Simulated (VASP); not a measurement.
Here is the system:

```
CELL_PARAMETERS angstrom
      3.04177     0.00000     0.00000
      0.00000     3.04177     0.00000
      0.00000     0.00000     3.04177
ATOMIC_POSITIONS crystal
  Ti 0.50000 0.50000 0.50000
  Ru 0.00000 0.00000 0.00000
```

The numbers are results of PBE GGA with D3 dispersion (Becke-Johnson damping), VASP's PBE PAW potentials (set 64) (plane waves; VASP 6.6.1), not measurements. Settings: 400 eV cut-off, 13×13×13 Γ-centred mesh, tetrahedra with Blöchl corrections, potentials Ti_sv Ru_pv.

**Question.** What does the run give for the energy per atom (σ→0)?

**Answer.** 
```json
{
  "energy per atom (σ→0)": "-9.928 eV/atom"
}
```

Total energies compare only between runs with the same potentials, cut-off and functional.

The structure comes from a measured TiRu entry (Pm-3m) of the Crystallography Open Database, whose conditions weren't checked. It was relaxed first.
